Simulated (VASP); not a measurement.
Computed with PBE GGA, VASP's PBE PAW potentials (set 64) (plane waves; VASP 6.6.1).

A VASP calculation is set up with these files.

KPOINTS:
```
Automatic mesh
0
Gamma
5 5 5
0 0 0
```

POSCAR:
```
SnSe
1.0
  2.1421612433  -6.0616943088   0.0000000000
  2.1421612433   6.0616943088   0.0000000000
  0.0000000000   0.0000000000   4.2750398490
Sn Se
2 2
Cartesian
  2.1421612433   4.5059370433   1.0687599622
  2.1421612433  -4.5059370433   3.2062798867
  2.1421612433   1.7728489294   1.0687599622
  2.1421612433  -1.7728489294   3.2062798867
```

INCAR:
```
ISIF = 3
SYSTEM = SnSe
ALGO = Normal
EDIFFG = -0.02   ! ionic stop
NSW = 60   ! most ionic steps
IBRION = 2
NELM = 100   ! most electronic steps
SIGMA = 0.05   ! width (eV)
ISMEAR = 0   ! Gaussian
PREC = Accurate
EDIFF = 1E-6   ! SCF stop (eV)
LWAVE = F
LASPH = T
LREAL = F
ENCUT = 480
LMAXMIX = 4   ! l cut-off of mixed one-centre charges
LCHARG = F
GGA = PE   ! PBE
```

POTCAR, in this order: Sn Se (PBE.64 set). Program: vasp_std.

What VASP printed:

File OSZICAR:
```
       N       E                     dE             d eps       ncg     rms          rms(c)
DAV:   1     0.863638653407E+02    0.86364E+02   -0.74090E+03   756   0.109E+03
DAV:   2    -0.956952649806E+01   -0.95933E+02   -0.92359E+02   990   0.165E+02
DAV:   3    -0.167286740248E+02   -0.71591E+01   -0.71295E+01  1002   0.508E+01
DAV:   4    -0.168300985374E+02   -0.10142E+00   -0.10135E+00   894   0.658E+00
DAV:   5    -0.168320210122E+02   -0.19225E-02   -0.19221E-02  1070   0.782E-01    0.440E+00
DAV:   6    -0.164065214496E+02    0.42550E+00   -0.10602E+00   886   0.480E+00    0.269E+00
DAV:   7    -0.163925123983E+02    0.14009E-01   -0.21382E-01   914   0.228E+00    0.124E+00
DAV:   8    -0.163922059525E+02    0.30645E-03   -0.21607E-02   980   0.828E-01    0.140E-01
DAV:   9    -0.163919840503E+02    0.22190E-03   -0.30758E-03   918   0.327E-01    0.643E-02
DAV:  10    -0.163920698157E+02   -0.85765E-04   -0.29274E-04   912   0.115E-01    0.207E-02
DAV:  11    -0.163920821683E+02   -0.12353E-04   -0.27405E-05   950   0.343E-02    0.584E-03
DAV:  12    -0.163920818660E+02    0.30229E-06   -0.31157E-06   868   0.998E-03
   1 F= -.16392082E+02 E0= -.16392082E+02  d E =-.163921E+02
       N       E                     dE             d eps       ncg     rms          rms(c)
DAV:   1    -0.163933626070E+02   -0.12804E-02   -0.40822E-02   786   0.117E+00    0.127E-01
DAV:   2    -0.163929555145E+02    0.40709E-03   -0.19312E-03  1014   0.269E-01    0.593E-02
DAV:   3    -0.163928058678E+02    0.14965E-03   -0.37499E-04   924   0.106E-01    0.199E-02
DAV:   4    -0.163927893679E+02    0.16500E-04   -0.32034E-05  1058   0.350E-02    0.905E-03
DAV:   5    -0.163927865424E+02    0.28255E-05   -0.76458E-06   930   0.170E-02    0.459E-03
DAV:   6    -0.163927867475E+02   -0.20510E-06   -0.54738E-07   546   0.441E-03
   2 F= -.16392787E+02 E0= -.16392787E+02  d E =-.704882E-03
       N       E                     dE             d eps       ncg     rms          rms(c)
DAV:   1    -0.163931174074E+02   -0.33087E-03   -0.16363E-02   792   0.738E-01    0.805E-02
DAV:   2    -0.163929532419E+02    0.16417E-03   -0.77373E-04  1002   0.170E-01    0.374E-02
DAV:   3    -0.163928926979E+02    0.60544E-04   -0.14967E-04   906   0.668E-02    0.125E-02
DAV:   4    -0.163928857773E+02    0.69206E-05   -0.12813E-05  1064   0.221E-02    0.569E-03
DAV:   5    -0.163928844927E+02    0.12846E-05   -0.29892E-06   766   0.107E-02    0.278E-03
DAV:   6    -0.163928845988E+02   -0.10611E-06   -0.25870E-07   492   0.322E-03
   3 F= -.16392885E+02 E0= -.16392885E+02  d E =-.802733E-03
       N       E                     dE             d eps       ncg     rms          rms(c)
DAV:   1    -0.163938062969E+02   -0.92180E-03   -0.36475E-02   756   0.108E+00    0.937E-02
DAV:   2    -0.163935506951E+02    0.25560E-03   -0.15170E-03   942   0.246E-01    0.484E-02
DAV:   3    -0.163934426019E+02    0.10809E-03   -0.25723E-04   932   0.870E-02    0.179E-02
DAV:   4    -0.163934311669E+02    0.11435E-04   -0.21611E-05  1030   0.294E-02    0.881E-03
DAV:   5    -0.163934299177E+02    0.12492E-05   -0.66942E-06   942   0.148E-02    0.392E-03
DAV:   6    -0.163934299333E+02   -0.15631E-07   -0.58003E-07   486   0.454E-03
   4 F= -.16393430E+02 E0= -.16393430E+02  d E =-.545335E-03
       N       E                     dE             d eps       ncg     rms          rms(c)
DAV:   1    -0.163975995817E+02   -0.41697E-02   -0.32984E-01   756   0.324E+00    0.284E-01
DAV:   2    -0.163953056146E+02    0.22940E-02   -0.13696E-02   930   0.739E-01    0.145E-01
DAV:   3    -0.163943353198E+02    0.97029E-03   -0.23075E-03   920   0.261E-01    0.539E-02
DAV:   4    -0.163942306548E+02    0.10466E-03   -0.19583E-04  1018   0.888E-02    0.264E-02
DAV:   5    -0.163942195913E+02    0.11064E-04   -0.58420E-05   972   0.439E-02    0.118E-02
DAV:   6    -0.163942202405E+02   -0.64921E-06   -0.55809E-06   876   0.135E-02
   5 F= -.16394220E+02 E0= -.16394220E+02  d E =-.133564E-02
       N       E                     dE             d eps       ncg     rms          rms(c)
DAV:   1    -0.163949124112E+02   -0.69282E-03   -0.62963E-02   756   0.145E+00    0.106E-01
DAV:   2    -0.163949175748E+02   -0.51636E-05   -0.33397E-03  1002   0.354E-01    0.500E-02
DAV:   3    -0.163948501430E+02    0.67432E-04   -0.18586E-04   820   0.775E-02    0.210E-02
DAV:   4    -0.163948350617E+02    0.15081E-04   -0.22594E-05   996   0.302E-02    0.890E-03
DAV:   5    -0.163948328931E+02    0.21686E-05   -0.76707E-06   906   0.157E-02    0.543E-03
DAV:   6    -0.163948328448E+02    0.48313E-07   -0.56660E-07   456   0.489E-03
   6 F= -.16394833E+02 E0= -.16394833E+02  d E =-.612604E-03
       N       E                     dE             d eps       ncg     rms          rms(c)
DAV:   1    -0.163951260338E+02   -0.29314E-03   -0.65125E-02   756   0.147E+00    0.108E-01
DAV:   2    -0.163951300059E+02   -0.39721E-05   -0.34553E-03  1002   0.359E-01    0.509E-02
DAV:   3    -0.163950601859E+02    0.69820E-04   -0.19274E-04   826   0.789E-02    0.213E-02
DAV:   4    -0.163950446082E+02    0.15578E-04   -0.23317E-05   984   0.307E-02    0.910E-03
DAV:   5    -0.163950423800E+02    0.22282E-05   -0.79395E-06   918   0.160E-02    0.553E-03
DAV:   6    -0.163950423297E+02    0.50347E-07   -0.58416E-07   450   0.496E-03
   7 F= -.16395042E+02 E0= -.16395042E+02  d E =-.822089E-03
```

**OUTCAR**
```
------------------------ aborting loop because EDIFF is reached ----------------------------------------
  FORCE on cell =-STRESS in cart. coord.  units (eV):
  Direction    XX          YY          ZZ          XY          YZ          ZX
  --------------------------------------------------------------------------------------
  Total        0.0289574     -0.0197750      0.0065722      0.0000000     -0.0000000      0.0000000
  in kB        0.4213052     -0.2877087      0.0956194      0.0000000     -0.0000000      0.0000000
  external PRESSURE =       0.0764053 kB  Pullay stress =       0.0000000 kB
  volume of cell :      110.12
      direct lattice vectors                 reciprocal lattice vectors
     2.143405653 -5.990171951  0.000000000     0.233273622 -0.083470058  0.000000000
     2.143405653  5.990171951 -0.000000000     0.233273622  0.083470058 -0.000000000
     0.000000000  0.000000000  4.288449481     0.000000000  0.000000000  0.233184512
 POSITION                                       TOTAL-FORCE (eV/Angst)
 -----------------------------------------------------------------------------------
      2.14341      4.46441      1.07211         0.000000     -0.004731      0.000000
      2.14341     -4.46441      3.21634         0.000000      0.004731     -0.000000
      2.14341      1.72474      1.07211         0.000000     -0.003985      0.000000
      2.14341     -1.72474      3.21634         0.000000      0.003985     -0.000000
 -----------------------------------------------------------------------------------
    total drift:                                0.000000     -0.000000     -0.000000
  FREE ENERGIE OF THE ION-ELECTRON SYSTEM (eV)
  ---------------------------------------------------
  free  energy   TOTEN  =       -16.3950423297 eV

  energy  without entropy=      -16.3950423297  energy(sigma->0) =      -16.39504233

 reached required accuracy - stopping structural energy minimisation
```
(Selected blocks of OUTCAR.)

**CONTCAR**
```
SnSe
   1.00000000000000
     2.1434056526152236   -5.9901719509976381    0.0000000000000000
     2.1434056526152236    5.9901719509976381   -0.0000000000000000
     0.0000000000000000    0.0000000000000000    4.2884494807672384
  Sn              Se
     2     2
Direct
     0.1273554130918941    0.8726445869081060    0.2500000000000000
     0.8726445869081060    0.1273554130918941    0.7500000000000000
     0.3560361488837014    0.6439638511162984    0.2500000000000000
     0.6439638511162984    0.3560361488837014    0.7500000000000000
```

The structure comes from a computed database's SnSe entry (Cmcm); how it stands against other phases isn't given here. This run relaxes it. Symmetry was kept, so distortions that lower it aren't found. The start is the result of an earlier pass.
